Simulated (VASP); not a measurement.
```
Zr
1.0
    3.14167     0.00000     0.00000
   -1.57084     2.72077     0.00000
    0.00000     0.00000     5.09264
Zr
2
Cartesian
  0.00000   1.81385   1.27316
  1.57084   0.90692   3.81948
```

Method: LDA (Ceperley-Alder, Perdew-Zunger), VASP's LDA PAW potentials (set 64) (plane waves; VASP). Run with 400 eV cut-off, 15×15×8 Γ-centred mesh, tetrahedra with Blöchl corrections, potentials Zr_sv.

Q: Tabulate the total density of states (states/eV per cell) against energy (eV; zero at the valence-band maximum or, without a gap, the Fermi level).

A: 
```
E (eV) | DOS (states/eV)
    -9.98 |  0.00
    -9.65 |  0.00
    -9.32 |  0.00
    -8.99 |  0.00
    -8.55 |  0.00
    -8.22 |  0.00
    -7.89 |  0.00
    -7.56 |  0.00
    -7.23 |  0.00
    -6.90 |  0.00
    -6.57 |  0.00
    -6.24 |  0.00
    -5.80 |  0.00
    -5.47 | # 0.08
    -5.14 | # 0.14
    -4.81 | # 0.19
    -4.48 | ## 0.24
    -4.15 | ## 0.31
    -3.82 | ### 0.41
    -3.49 | #### 0.57
    -3.04 | ################ 2.00
    -2.71 | ################## 2.28
    -2.38 | ###################### 2.78
    -2.05 | ################## 2.33
    -1.72 | ############# 1.67
    -1.39 | ###################### 2.88
    -1.06 | ####################### 2.97
    -0.73 | ########################### 3.41
    -0.29 | ######## 0.98
     0.04 | ##################### 2.71
     0.37 | ######################### 3.21
     0.70 | ######################## 3.08
```
The table stops at 0.70 eV because the run had only 16 bands: further up, empty d bands are missing and the computed density of states would fall off falsely.

Within 2 eV below the Fermi level the largest weight inside VASP's projection spheres is Zr d.

The structure comes from a computed database's Zr entry (P6_3/mmc); how it stands against other phases isn't given here. It was relaxed first, which changed the volume by -7 %.
